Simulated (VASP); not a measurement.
# ErO (Pm-3m) in VASP: a series of runs

One crystal, ErO, is run at these levels: PBEsol+U; tasks: single point.

All numbers are computed with VASP 6.6.1; they aren't measurements. Logs are shortened: lines on timing, memory, paths and dates and some standing lists are left out, and cuts for length are marked.

## Step 1: The crystal as given

Symmetry: Pm-3m, No. 221, cubic system. The conventional cell has a = 2.744 Å, b = 2.744 Å, c = 2.744 Å, α = 90.00°, β = 90.00°, γ = 90.00°. Around Er (site symmetry m-3m) lie 8 O at 2.38 Å. O (site symmetry m-3m) has 8 Er at 2.38 Å as nearest neighbours.

The cell comes from a database or a generator and needn't be the stable form of this composition.

## Step 2: Single point, PBEsol+U, collinear spin, ferromagnetic start

The input, INCAR:

```
SYSTEM = ErO
  PREC = Accurate
  ENCUT = 520
  EDIFF = 1E-6
  ISMEAR = 0
  SIGMA = 0.05
  LREAL = .False.
  LASPH = .True.
  NELM = 120
  ALGO = Normal
  ISIF = 2
  LWAVE = .False.
  LCHARG = .False.
  ISPIN = 2
  MAGMOM = 3 0
  LORBIT = 11
  LMAXMIX = 6
  LDAU = .True.
  LDAUTYPE = 2
  LDAUL = 3 -1
  LDAUU = 2 0
  LDAUJ = 0 0
  LDAUPRINT = 1
  GGA = PS
  NBANDS = 25
```

The input, KPOINTS:

```
regular mesh
0
Gamma
  7 7 7
  0 0 0
```

The input, POSCAR:

```
ErO
1.0
    2.7442915000      0.0000000000      0.0000000000
    0.0000000000      2.7442915000      0.0000000000
    0.0000000000      0.0000000000      2.7442915000
Er O
1 1
Direct
    0.0000000000      0.0000000000      0.0000000000
    0.5000000000      0.5000000000      0.5000000000
```

Potentials or basis: VASP PAW PBE potentials, release 64 (Er, O).

Launch:

```sh
cat potpaw_PBE.64/Er/POTCAR potpaw_PBE.64/O/POTCAR > POTCAR
mpirun -np 1 vasp_std > vasp.out
```

OUTCAR:

```text
SYSTEM = ErO
   PREC = Accurate
   ENCUT = 520
   EDIFF = 1E-6
   ISMEAR = 0
   LREAL = .False.
   LASPH = .True.
   NELM = 120
   ISIF = 2
   ISPIN = 2
   LORBIT = 11
   GGA = PS

 ion  position               nearest neighbor table
   1  0.000  0.000  0.000-   2 2.38   2 2.38   2 2.38   2 2.38   2 2.38   2 2.38   2 2.38   2 2.38

   2  0.500  0.500  0.500-   1 2.38   1 2.38   1 2.38   1 2.38   1 2.38   1 2.38   1 2.38   1 2.38

  LATTYP: Found a simple cubic cell.
 ALAT       =     2.7442915000

  Lattice vectors:

 A1 = (   2.7442915000,   0.0000000000,   0.0000000000)
 A2 = (   0.0000000000,   2.7442915000,   0.0000000000)
 A3 = (   0.0000000000,   0.0000000000,   2.7442915000)

Analysis of symmetry for initial positions (statically):
=====================================================================
 Subroutine PRICEL returns:
 Original cell was already a primitive cell.

 Routine SETGRP: Setting up the symmetry group for a
 simple cubic supercell.

 Subroutine GETGRP returns: Found 48 space group operations
 (whereof 48 operations were pure point group operations)
 out of a pool of 48 trial point group operations.

The static configuration has the point symmetry O_h .

Analysis of symmetry for dynamics (positions and initial velocities):
=====================================================================
 Subroutine PRICEL returns:
 Original cell was already a primitive cell.

 Routine SETGRP: Setting up the symmetry group for a
 simple cubic supercell.

 Subroutine GETGRP returns: Found 48 space group operations
 (whereof 48 operations were pure point group operations)
 out of a pool of 48 trial point group operations.

The dynamic configuration has the point symmetry O_h .

Analysis of structural, dynamic, and magnetic symmetry:
=====================================================================
 Subroutine PRICEL returns:
 Original cell was already a primitive cell.

 Routine SETGRP: Setting up the symmetry group for a
 simple cubic supercell.

 Subroutine GETGRP returns: Found 48 space group operations
 (whereof 48 operations were pure point group operations)
 out of a pool of 48 trial point group operations.

The overall configuration has the point symmetry O_h .

 Subroutine INISYM returns: Found 48 space group operations
 (whereof 48 operations are pure point group operations),
 and found     1 'primitive' translations

----------------------------------------------------------------------------------------

                                     Primitive cell

  volume of cell :      20.6676

  direct lattice vectors                    reciprocal lattice vectors
     2.744291500  0.000000000  0.000000000     0.364392777  0.000000000  0.000000000
     0.000000000  2.744291500  0.000000000     0.000000000  0.364392777  0.000000000
     0.000000000  0.000000000  2.744291500     0.000000000  0.000000000  0.364392777

[... 123 lines left out ...]

spin component  1

  0.9864 -0.0000 -0.0026 -0.0000  0.0000 -0.0000 -0.0000
 -0.0000  1.0055  0.0000  0.0000 -0.0000 -0.0000  0.0000
 -0.0026  0.0000  0.9877 -0.0000  0.0000  0.0000  0.0000
 -0.0000  0.0000 -0.0000  0.9844 -0.0000 -0.0000  0.0000
  0.0000 -0.0000  0.0000 -0.0000  0.9877  0.0000  0.0026
 -0.0000 -0.0000  0.0000 -0.0000  0.0000  0.9897 -0.0000
 -0.0000  0.0000  0.0000  0.0000  0.0026 -0.0000  0.9864

spin component  2

  0.7056 -0.0000 -0.2160  0.0000 -0.0000  0.0000 -0.0000
 -0.0000  0.0277  0.0000  0.0000 -0.0000  0.0000  0.0000
 -0.2160  0.0000  0.8172 -0.0000 -0.0000  0.0000 -0.0000
  0.0000  0.0000 -0.0000  0.5383  0.0000  0.0000 -0.0000
 -0.0000 -0.0000 -0.0000  0.0000  0.8172  0.0000  0.2160
  0.0000  0.0000  0.0000  0.0000  0.0000  0.9845  0.0000
 -0.0000  0.0000 -0.0000 -0.0000  0.2160  0.0000  0.7056

 occupancies and eigenvectors

  o =  0.0277  v =  0.0000  0.0000  0.0000  0.0000  0.0000  0.0000  0.0000 -0.0000 -1.0000 -0.0000  0.0000 -0.0000  0.0000  0.0000      0.0000  0.0000  0.0000  0.0000  0.0000  0.0000  0.0000  0.0000  0.0000  0.0000  0.0000  0.0000  0.0000  0.0000
  o =  0.5383  v =  0.0000  0.0000  0.0000  0.0000  0.0000  0.0000  0.0000  0.7906 -0.0000  0.6124 -0.0008 -0.0005 -0.0000  0.0006      0.0000  0.0000  0.0000  0.0000  0.0000  0.0000  0.0000  0.0000  0.0000  0.0000  0.0000  0.0000  0.0000  0.0000
  o =  0.5383  v =  0.0000  0.0000  0.0000  0.0000  0.0000  0.0000  0.0000  0.0006 -0.0000  0.0005 -0.0023  0.6124 -0.0000 -0.7906      0.0000  0.0000  0.0000  0.0000  0.0000  0.0000  0.0000  0.0000  0.0000  0.0000  0.0000  0.0000  0.0000  0.0000
  o =  0.5383  v =  0.0000  0.0000  0.0000  0.0000  0.0000  0.0000  0.0000 -0.0007 -0.0000 -0.0005 -1.0000 -0.0014  0.0000  0.0018      0.0000  0.0000  0.0000  0.0000  0.0000  0.0000  0.0000  0.0000  0.0000  0.0000  0.0000  0.0000  0.0000  0.0000
  o =  0.9844  v =  0.0020 -0.0000  0.0016  0.9978  0.0406  0.0000 -0.0524  0.0000  0.0000  0.0000  0.0000  0.0000  0.0000  0.0000      0.0000  0.0000  0.0000  0.0000  0.0000  0.0000  0.0000  0.0000  0.0000  0.0000  0.0000  0.0000  0.0000  0.0000
  o =  0.9844  v =  0.0006 -0.0000  0.0005  0.0663 -0.6110  0.0000  0.7888  0.0000  0.0000  0.0000  0.0000  0.0000  0.0000  0.0000      0.0000  0.0000  0.0000  0.0000  0.0000  0.0000  0.0000  0.0000  0.0000  0.0000  0.0000  0.0000  0.0000  0.0000
  o =  0.9844  v =  0.7906 -0.0000  0.6124 -0.0026  0.0004 -0.0000 -0.0005  0.0000  0.0000  0.0000  0.0000  0.0000  0.0000  0.0000      0.0000  0.0000  0.0000  0.0000  0.0000  0.0000  0.0000  0.0000  0.0000  0.0000  0.0000  0.0000  0.0000  0.0000
  o =  0.9845  v =  0.0000  0.0000  0.0000  0.0000  0.0000  0.0000  0.0000  0.6124  0.0000 -0.7906  0.0000 -0.0004  0.0005 -0.0003      0.0000  0.0000  0.0000  0.0000  0.0000  0.0000  0.0000  0.0000  0.0000  0.0000  0.0000  0.0000  0.0000  0.0000
  o =  0.9845  v =  0.0000  0.0000  0.0000  0.0000  0.0000  0.0000  0.0000 -0.0003 -0.0000  0.0003 -0.0000 -0.7868 -0.0981 -0.6094      0.0000  0.0000  0.0000  0.0000  0.0000  0.0000  0.0000  0.0000  0.0000  0.0000  0.0000  0.0000  0.0000  0.0000
  o =  0.9845  v =  0.0000  0.0000  0.0000  0.0000  0.0000  0.0000  0.0000 -0.0004  0.0000  0.0005  0.0000 -0.0776  0.9952 -0.0601      0.0000  0.0000  0.0000  0.0000  0.0000  0.0000  0.0000  0.0000  0.0000  0.0000  0.0000  0.0000  0.0000  0.0000
  o =  0.9897  v = -0.0016  0.0000  0.0021  0.0000 -0.6994 -0.4662 -0.5418  0.0000  0.0000  0.0000  0.0000  0.0000  0.0000  0.0000      0.0000  0.0000  0.0000  0.0000  0.0000  0.0000  0.0000  0.0000  0.0000  0.0000  0.0000  0.0000  0.0000  0.0000
  o =  0.9897  v = -0.0013 -0.0000  0.0016  0.0000  0.3686 -0.8847  0.2855  0.0000  0.0000  0.0000  0.0000  0.0000  0.0000  0.0000      0.0000  0.0000  0.0000  0.0000  0.0000  0.0000  0.0000  0.0000  0.0000  0.0000  0.0000  0.0000  0.0000  0.0000
  o =  0.9897  v =  0.6124  0.0000 -0.7906 -0.0000 -0.0011 -0.0030 -0.0008  0.0000  0.0000  0.0000  0.0000  0.0000  0.0000  0.0000      0.0000  0.0000  0.0000  0.0000  0.0000  0.0000  0.0000  0.0000  0.0000  0.0000  0.0000  0.0000  0.0000  0.0000
  o =  1.0055  v =  0.0000 -1.0000 -0.0000 -0.0000 -0.0000  0.0000 -0.0000  0.0000  0.0000  0.0000  0.0000  0.0000  0.0000  0.0000      0.0000  0.0000  0.0000  0.0000  0.0000  0.0000  0.0000  0.0000  0.0000  0.0000  0.0000  0.0000  0.0000  0.0000

 number of electron      27.9999956 magnetization       2.2014103

 Free energy of the ion-electron system (eV)
  ---------------------------------------------------
  ext. energy  EPLUGINS =         0.00000000
  ---------------------------------------------------
  free energy    TOTEN  =       -14.07818354 eV

  energy without entropy =      -14.06979126  energy(sigma->0) =      -14.07398740

 E-fermi :   7.3668     XC(G=0): -14.1979

 val. band max:        7.3667253537   @ k =   0.4286   0.2857   0.2857
 cond. band min:       7.3709004927   @ k =   0.1429   0.0000   0.0000
 fundamental gap:      0.0041751389
 Fermi energy:         7.3668360173

 spin component 1

 k-point     1 :       0.0000    0.0000    0.0000
  band No.  band energies     occupation
      1     -42.3570      1.00000
      2     -15.3560      1.00000
      3     -15.3560      1.00000
      4     -15.3560      1.00000
      5     -13.6673      1.00000
      6       2.7789      1.00000
[... 549 lines left out ...]
     24      33.9483      0.00000
     25      34.3266      0.00000
 Fermi energy:         7.3668360173

 spin component 2

 k-point     1 :       0.0000    0.0000    0.0000
  band No.  band energies     occupation
      1     -41.4369      1.00000
      2     -14.6966      1.00000
      3     -14.6966      1.00000
      4     -14.6966      1.00000
      5     -13.6183      1.00000
      6       3.1340      1.00000
[... 549 lines left out ...]
     24      34.5300      0.00000
     25      34.7077      0.00000

------------------------ aborting loop because EDIFF is reached ----------------------------------------

  FORCE on cell =-STRESS in cart. coord.  units (eV):
  Direction    XX          YY          ZZ          XY          YZ          ZX
  --------------------------------------------------------------------------------------
  -------------------------------------------------------------------------------------
  Total        4.9907590      4.9907590      4.9907590      0.0000000      0.0000000      0.0000000
  in kB      386.8890697    386.8890697    386.8890697      0.0000000      0.0000000      0.0000000
  external PRESSURE =     386.8890697 kB  Pullay stress =       0.0000000 kB

 VOLUME and BASIS-vectors are now :
 -----------------------------------------------------------------------------
  energy-cutoff  :      520.00
  volume of cell :       20.67
      direct lattice vectors                 reciprocal lattice vectors
     2.744291500  0.000000000  0.000000000     0.364392777  0.000000000  0.000000000
     0.000000000  2.744291500  0.000000000     0.000000000  0.364392777  0.000000000
     0.000000000  0.000000000  2.744291500     0.000000000  0.000000000  0.364392777

 POSITION                                       TOTAL-FORCE (eV/Angst)
 -----------------------------------------------------------------------------------
      0.00000      0.00000      0.00000         0.000000      0.000000      0.000000
      1.37215      1.37215      1.37215         0.000000      0.000000      0.000000
 -----------------------------------------------------------------------------------
    total drift:                                0.000000      0.000000      0.000000

  FREE ENERGIE OF THE ION-ELECTRON SYSTEM (eV)
  ---------------------------------------------------
  free  energy   TOTEN  =       -14.0781835387 eV

  energy  without entropy=      -14.0697912615  energy(sigma->0) =      -14.07398740

 total charge

# of ion       s       p       d       f       tot
--------------------------------------------------
    1        2.070   5.840   0.692  11.508  20.111
    2        1.550   3.516   0.000   0.000   5.066
--------------------------------------------------
tot          3.620   9.356   0.692  11.508  25.177

 magnetization (x)

# of ion       s       p       d       f       tot
--------------------------------------------------
    1       -0.001  -0.024  -0.090   2.332   2.218
    2        0.001   0.018   0.000   0.000   0.019
--------------------------------------------------
tot          0.000  -0.006  -0.090   2.332   2.236
```

It took 30 s on 1 thread of Intel Xeon 6975P-C (Granite Rapids), shared host; peak memory 0.15 GiB.

Results:

```yaml
Free_energy: -14.0782 eV
Pressure: 38.7 GPa
Band_gap_on_the_k_mesh: none (metal or under the smearing width)
Net_moment: 2.20 μB per cell
Site_moments: Er +2.22; O +0.02 μB
Valence_electrons_inside_the_program's_atomic_spheres: Er 20.11; O 5.07
```

Levels at points of the mesh, in eV from the Fermi level:
Spin up:
```csv
k point,band 12,band 13,band 14,band 15,band 16,band 17,band 18,band 19
"(0.00, 0.00, 0.00)",-2.61,-2.19,-2.19,-2.19,-1.80,-1.80,3.21,9.37
```
Spin down:
| k point | band 9 | band 10 | band 11 | band 12 | band 13 | band 14 | band 15 | band 16 | band 17 | band 18 |
| --- | --- | --- | --- | --- | --- | --- | --- | --- | --- | --- |
| (0.00, 0.00, 0.00) | -1.92 | -1.92 | -1.41 | -1.41 | -1.41 | 0.54 | 0.54 | 0.54 | 1.61 | 3.23 |

Eigenvalues of the final occupation matrices:
```tsv
site	spin	trace	eigenvalues
site 1 f	1	6.93	0.98 0.98 0.98 0.99 0.99 0.99 1.01
site 1 f	2	4.60	0.03 0.54 0.54 0.54 0.98 0.98 0.98
```

Caveat: the magnetic or orbital state may not be the lowest; the pressure on the cell as given is tens of GPa; the PAW data sets were made with another functional, which shifts forces and pressure a little; spin-orbit coupling is left out, which moves the levels of the heavy elements.

## Step 3: Single point, PBEsol+U, collinear spin, zero start

The input, INCAR:

```
SYSTEM = ErO
PREC = Accurate
ENCUT = 520
EDIFF = 1E-7
ISMEAR = 0
SIGMA = 0.05
LREAL = .FALSE.
LASPH = .TRUE.
NELM = 100
ALGO = Normal
ISIF = 2
LWAVE = .FALSE.
LCHARG = .TRUE.
ISPIN = 2
MAGMOM = 0 0
LORBIT = 11
LMAXMIX = 6
LDAU = .TRUE.
LDAUTYPE = 2
LDAUL = 3 -1
LDAUU = 2 0
LDAUJ = 0 0
LDAUPRINT = 1
GGA = PS
LELF = .TRUE.
LVHAR = .TRUE.
NBANDS = 25
```

The input, KPOINTS:

```
regular mesh
0
G
  7 7 7
  0 0 0
```

POSCAR is that of step 2.

Potentials or basis: VASP PAW PBE potentials, release 64 (Er, O).

Launch:

```sh
cat potpaw_PBE.64/Er/POTCAR potpaw_PBE.64/O/POTCAR > POTCAR
mpirun -np 1 vasp_std > vasp.out
```

Run time: 40 s. Hardware: 1 thread of Intel Xeon 6975P-C (Granite Rapids), shared host; peak memory 0.15 GiB.

It converged, with:

```yaml
Free_energy: -13.0999 eV
Pressure: 38.4 GPa
Band_gap_on_the_k_mesh: none (metal or under the smearing width)
Net_moment: -0.43 μB per cell
Site_moments: Er -0.42; O -0.01 μB
Valence_electrons_inside_the_program's_atomic_spheres: Er 20.15; O 5.07
```

Levels at points of the mesh, in eV from the Fermi level:
Spin up:
| k point | band 12 | band 13 | band 14 | band 15 | band 16 | band 17 |
| --- | --- | --- | --- | --- | --- | --- |
| (0.00, 0.00, 0.00) | -0.67 | -0.67 | 0.20 | 0.20 | 0.20 | 2.13 |
Spin down:
```tsv
k point	band 10	band 11	band 12	band 13	band 14	band 15	band 16	band 17	band 18	band 19
(0.00, 0.00, 0.00)	-1.06	-1.06	-0.82	-0.82	-0.82	0.42	0.42	0.42	3.95	10.27
```

Eigenvalues of the final occupation matrices:
```
    site  spin  trace                         eigenvalues
site 1 f     1   5.61  0.03 0.88 0.88 0.88 0.98 0.98 0.98
site 1 f     2   6.03  0.69 0.69 0.69 0.98 0.98 0.98 1.00
```

Caveat: the magnetic or orbital state may not be the lowest; the pressure on the cell as given is tens of GPa; the PAW data sets were made with another functional, which shifts forces and pressure a little; spin-orbit coupling is left out, which moves the levels of the heavy elements.

## Step 4: Single point, PBEsol+U, collinear spin, random start

The input, INCAR:

```
PREC = Accurate
ENCUT = 520
EDIFF = 1E-6
ISMEAR = 0
SIGMA = 0.05
LREAL = False
LASPH = True
NELM = 100
ALGO = Normal
ISIF = 2
LWAVE = False
LCHARG = False
ISPIN = 2
MAGMOM = -0.5 0
LORBIT = 11
LMAXMIX = 6
LDAU = True
LDAUTYPE = 2
LDAUL = 3 -1
LDAUU = 2 0
LDAUJ = 0 0
LDAUPRINT = 1
GGA = PS
NBANDS = 25
```

The input, KPOINTS:

```
Automatic mesh
0
Gamma
  7 7 7
```

POSCAR is that of step 3.

Launch:

```sh
cat potpaw_PBE.64/Er/POTCAR potpaw_PBE.64/O/POTCAR > POTCAR
mpirun -np 1 vasp_std > vasp.out
```

It took 17 s on 1 thread of Intel Xeon 6975P-C (Granite Rapids), shared host; peak memory 0.15 GiB.

It converged, with:

| Item | Value |
| --- | --- |
| Free energy | -14.0782 eV |
| Pressure | 38.1 GPa |
| Band gap on the k mesh | none (metal or under the smearing width) |
| Net moment | -2.20 μB per cell |
| Site moments | Er -2.22; O -0.02 μB |
| Valence electrons inside the program's atomic spheres | Er 20.11; O 5.07 |

Levels at points of the mesh, in eV from the Fermi level:
Spin up:
| k point | band 10 | band 11 | band 12 | band 13 | band 14 | band 15 | band 16 | band 17 |
| --- | --- | --- | --- | --- | --- | --- | --- | --- |
| (0.00, 0.00, 0.00) | -1.92 | -1.41 | -1.41 | -1.41 | 0.54 | 0.54 | 0.54 | 1.61 |
Spin down:
```tsv
k point	band 13	band 14	band 15	band 16	band 17	band 18
(0.00, 0.00, 0.00)	-2.18	-2.18	-2.18	-1.79	-1.79	3.22
```

Eigenvalues of the final occupation matrices:
| site | spin | trace | eigenvalues |
| --- | --- | --- | --- |
| site 1 f | 1 | 4.60 | 0.03 0.54 0.54 0.54 0.98 0.98 0.98 |
| site 1 f | 2 | 6.93 | 0.98 0.98 0.98 0.99 0.99 0.99 1.01 |

Caveat: the magnetic or orbital state may not be the lowest; the pressure on the cell as given is tens of GPa; the PAW data sets were made with another functional, which shifts forces and pressure a little; spin-orbit coupling is left out, which moves the levels of the heavy elements. The state reached can hang on the start; a lower one may exist.

[end of part 1 of 2]
